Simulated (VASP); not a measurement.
All values below come from modified Becke-Johnson potential (mBJ), VASP's PBE PAW potentials (set 64) (plane waves; VASP).

VASP input:

**INCAR**
```
PREC = Accurate
NELM = 200
LREAL = Auto
METAGGA = MBJ
LASPH = .True.   # aspherical one-centre terms
SIGMA = 0.05   # width (eV)
LMAXMIX = 4
ISIF = 0
ENCUT = 400
LWAVE = .False.
ALGO = Normal
SYSTEM = In8As7Sb
EDIFF = 1E-6   # SCF stop (eV)
ISMEAR = 0   # Gaussian
LMIXTAU = .True.
LCHARG = .False.
```

File KPOINTS:
```
Automatic mesh
0
Gamma
2 2 2
0 0 0
```

File POSCAR:
```
In8As7Sb
8.8274090
  0.0000000000   0.7071068148   0.7071068148
  0.7071068148   0.0000000000   0.7071068148
  0.7071068148   0.7071068148   0.0000000000
In Sb As
8 1 7
direct
  0.9955767946   0.9955767946   0.9955767946
  0.9955767946   0.9955767946   0.5132696161
  0.9955767946   0.5132696161   0.9955767946
  0.9988567854   0.5003810715   0.5003810715
  0.5132696161   0.9955767946   0.9955767946
  0.5003810715   0.9988567854   0.5003810715
  0.5003810715   0.5003810715   0.9988567854
  0.5003810715   0.5003810715   0.5003810715
  0.1250000000   0.1250000000   0.1250000000
  0.1255667576   0.1255667576   0.6244332424
  0.1255667576   0.6244332424   0.1255667576
  0.1255667576   0.6244332424   0.6244332424
  0.6244332424   0.1255667576   0.1255667576
  0.6244332424   0.1255667576   0.6244332424
  0.6244332424   0.6244332424   0.1255667576
  0.6250000000   0.6250000000   0.6250000000
```

POTCAR, in this order: In_d Sb As (PBE.64 set). Program: vasp_std. Read from the step before: WAVECAR.

What VASP printed:

File OSZICAR:
```
       N       E                     dE             d eps       ncg     rms          rms(c)
DAV:   1     0.336814834512E+04    0.33681E+04   -0.68139E+00   662   0.151E+01    0.348E+00
DAV:   2     0.336713164066E+04   -0.10167E+01   -0.10609E+01   516   0.161E+01    0.842E+00
DAV:   3     0.336628165445E+04   -0.84999E+00   -0.35358E-01   580   0.238E+00    0.103E+01
DAV:   4     0.336793745397E+04    0.16558E+01   -0.15107E-01   634   0.285E+00    0.802E+00
DAV:   5     0.337132644994E+04    0.33890E+01   -0.28414E-01   568   0.345E+00    0.351E+00
DAV:   6     0.337181518510E+04    0.48874E+00   -0.47108E-02   600   0.108E+00    0.299E+00
DAV:   7     0.337280534553E+04    0.99016E+00   -0.81862E-02   610   0.959E-01    0.157E+00
DAV:   8     0.337321845578E+04    0.41311E+00   -0.34599E-02   630   0.510E-01    0.853E-01
DAV:   9     0.337333560337E+04    0.11715E+00   -0.11814E-02   534   0.421E-01    0.495E-01
DAV:  10     0.337342191464E+04    0.86311E-01   -0.88649E-03   540   0.232E-01    0.201E-01
DAV:  11     0.337345786343E+04    0.35949E-01   -0.14305E-03   588   0.149E-01    0.205E-01
DAV:  12     0.337337218868E+04   -0.85675E-01   -0.39357E-04   540   0.833E-02    0.842E-02
DAV:  13     0.337335219585E+04   -0.19993E-01   -0.24166E-04   530   0.537E-02    0.792E-02
DAV:  14     0.337334963855E+04   -0.25573E-02   -0.22546E-05   560   0.153E-02    0.996E-02
DAV:  15     0.337332189492E+04   -0.27744E-01   -0.42152E-05   462   0.245E-02    0.899E-02
DAV:  16     0.337332518601E+04    0.32911E-02   -0.84718E-06   508   0.171E-02    0.102E-01
DAV:  17     0.337332754234E+04    0.23563E-02   -0.64713E-07   336   0.459E-03    0.120E-01
DAV:  18     0.337329293770E+04   -0.34605E-01   -0.35677E-05   650   0.410E-02    0.526E-02
DAV:  19     0.337329107284E+04   -0.18649E-02   -0.97631E-06   414   0.136E-02    0.682E-02
DAV:  20     0.337329954654E+04    0.84737E-02   -0.12110E-05   408   0.128E-02    0.338E-02
DAV:  21     0.337330408071E+04    0.45342E-02   -0.35548E-06   436   0.697E-03    0.201E-02
DAV:  22     0.337330423033E+04    0.14962E-03   -0.36356E-07   294   0.365E-03    0.194E-02
DAV:  23     0.337330506717E+04    0.83684E-03   -0.33566E-07   294   0.490E-03    0.132E-02
DAV:  24     0.337331071081E+04    0.56436E-02   -0.49245E-07   294   0.476E-03    0.559E-03
DAV:  25     0.337331100062E+04    0.28981E-03   -0.33128E-07   282   0.353E-03    0.451E-03
DAV:  26     0.337331112071E+04    0.12009E-03   -0.76460E-08   276   0.131E-03    0.309E-03
DAV:  27     0.337331106048E+04   -0.60234E-04   -0.30363E-08   276   0.115E-03    0.100E-03
DAV:  28     0.337331083627E+04   -0.22421E-03   -0.20644E-08   276   0.688E-04    0.620E-04
DAV:  29     0.337331104510E+04    0.20883E-03   -0.12562E-08   276   0.541E-04    0.467E-04
DAV:  30     0.337331106229E+04    0.17193E-04   -0.90996E-09   276   0.498E-04    0.604E-04
DAV:  31     0.337331113871E+04    0.76420E-04   -0.47360E-09   276   0.307E-04    0.458E-04
DAV:  32     0.337331122140E+04    0.82685E-04   -0.32228E-09   276   0.275E-04    0.254E-04
DAV:  33     0.337331124880E+04    0.27401E-04   -0.24771E-09   276   0.216E-04    0.163E-04
DAV:  34     0.337331119971E+04   -0.49083E-04   -0.19042E-09   276   0.178E-04    0.305E-04
DAV:  35     0.337331130036E+04    0.10064E-03   -0.16972E-09   276   0.210E-04    0.355E-04
DAV:  36     0.337331130287E+04    0.25107E-05   -0.12266E-09   276   0.148E-04    0.398E-04
DAV:  37     0.337331131957E+04    0.16705E-04   -0.86421E-10   276   0.130E-04    0.391E-04
DAV:  38     0.337331131873E+04   -0.84162E-06   -0.62644E-10   276   0.106E-04
   1 F= 0.33733113E+04 E0= 0.33733115E+04  d E =-.348543E-03
```

File OUTCAR:
```
------------------------ aborting loop because EDIFF is reached ----------------------------------------
  volume of cell :      486.39
      direct lattice vectors                 reciprocal lattice vectors
     0.000000000  6.241921061  6.241921061    -0.080103544  0.080103544  0.080103544
     6.241921061  0.000000000  6.241921061     0.080103544 -0.080103544  0.080103544
     6.241921061  6.241921061  0.000000000     0.080103544  0.080103544 -0.080103544
 POSITION                                       TOTAL-FORCE (eV/Angst)
 -----------------------------------------------------------------------------------
     12.42862     12.42862     12.42862         0.301505      0.301505      0.301505
      9.41810      9.41810     12.42862        -0.301505     -0.301505      0.301505
      9.41810     12.42862      9.41810        -0.301505      0.301505     -0.301505
      6.24668      9.35812      9.35812         0.006816     -0.006816     -0.006816
     12.42862      9.41810      9.41810         0.301505     -0.301505     -0.301505
      9.35812      6.24668      9.35812        -0.006816      0.006816     -0.006816
      9.35812      9.35812      6.24668        -0.006816     -0.006816      0.006816
      6.24668      6.24668      6.24668         0.006816      0.006816      0.006816
      1.56048      1.56048      1.56048         0.000000     -0.000000      0.000000
      4.68144      4.68144      1.56756         0.000000     -0.000000     -0.034486
      4.68144      1.56756      4.68144         0.000000     -0.034486      0.000000
      7.79533      4.68144      4.68144         0.034486     -0.000000      0.000000
      1.56756      4.68144      4.68144        -0.034486     -0.000000      0.000000
      4.68144      7.79533      4.68144         0.000000      0.034486      0.000000
      4.68144      4.68144      7.79533         0.000000     -0.000000      0.034486
      7.80240      7.80240      7.80240        -0.000000     -0.000000      0.000000
 -----------------------------------------------------------------------------------
    total drift:                                0.001269      0.001269      0.001269
  FREE ENERGIE OF THE ION-ELECTRON SYSTEM (eV)
  ---------------------------------------------------
  free  energy   TOTEN  =      3373.3113187330 eV

  energy  without entropy=     3373.3116672758  energy(sigma->0) =     3373.31149300

     CMBJ =    1.0000

     CMBJA=   -0.0120

     CMBJB=    1.0230

     CMBJE=    0.5000

    CMBJ =    1.2310
```
(Selected blocks of OUTCAR.)

### OUTCAR
```
 val. band max:        4.0632491805   @ k =   0.0000   0.0000   0.0000

 cond. band min:       4.2512027206   @ k =   0.0000   0.0000   0.0000


 Fermi energy:         4.1636505031

 k-point     1 :       0.0000    0.0000    0.0000
  band No.  band energies     occupation
      1     -10.9325      2.00000
      2     -10.9059      2.00000
      3     -10.9059      2.00000
      4     -10.8731      2.00000
      5     -10.8731      2.00000
      6     -10.8729      2.00000
      7     -10.8245      2.00000
      8     -10.8245      2.00000
      9     -10.8243      2.00000
     10     -10.8052      2.00000
     11     -10.8050      2.00000
     12     -10.8050      2.00000
     13     -10.7709      2.00000
     14     -10.7358      2.00000
     15     -10.7358      2.00000
     16     -10.7358      2.00000
     17     -10.7343      2.00000
     18     -10.7343      2.00000
     19     -10.7173      2.00000
     20     -10.7172      2.00000
     21     -10.7172      2.00000
     22     -10.7058      2.00000
     23     -10.7058      2.00000
     24     -10.7039      2.00000
     25     -10.7039      2.00000
     26     -10.7036      2.00000
     27     -10.6850      2.00000
     28     -10.6850      2.00000
     29     -10.6848      2.00000
     30     -10.6496      2.00000
     31     -10.6494      2.00000
     32     -10.6494      2.00000
     33     -10.5882      2.00000
     34     -10.5882      2.00000
     35     -10.5882      2.00000
     36     -10.5772      2.00000
     37     -10.5772      2.00000
     38     -10.5719      2.00000
     39     -10.5719      2.00000
     40     -10.5719      2.00000
     41      -7.0854      2.00000
     42      -5.9795      2.00000
     43      -5.9795      2.00000
     44      -5.9794      2.00000
     45      -5.8255      2.00000
     46      -5.5355      2.00000
     47      -5.5355      2.00000
     48      -4.4396      2.00000
     49      -1.2170      2.00000
     50      -1.2170      2.00000
     51      -1.2169      2.00000
...
```

mBJ is a potential without an energy functional, so only the levels count. Unless said otherwise, spin-orbit coupling is left out, though it shifts the bands of the heavy elements here.

The cell's shape comes from a PBE relaxation.
